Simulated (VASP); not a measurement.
Here is the system:

```yaml
crystal:
  lattice:
    - [0.00000, 3.44760, 3.44760]
    - [3.44760, 0.00000, 3.44760]
    - [3.44760, 3.44760, 0.00000]
  atoms:
    - { symbol: Mg, position: [0.25000, 0.25000, 0.25000] }
    - { symbol: Mg, position: [0.75000, 0.75000, 0.75000] }
    - { symbol: Sn, position: [0.00000, 0.00000, 0.00000] }
```

The numbers are results of PBE GGA, VASP's PBE PAW potentials (set 64) (plane waves; VASP), not measurements. Numerical set-up: 400 eV cut-off, 4×4×4 Γ-centred mesh, Gaussian smearing of 0.050 eV, potentials Mg Sn_d.

Give the stress tensor in GPa (positive for a compressed cell).

```
-1.41   0.00   0.00
 0.00  -1.41   0.00
 0.00   0.00  -1.41
```
The pressure is its mean diagonal, -1.41 GPa.

The compound is Mg2Sn in the antifluorite structure. The cell was not relaxed at this level. The k-mesh is coarse (spacing up to 0.39 per Å, 2π included), so the numbers may not be converged in it.
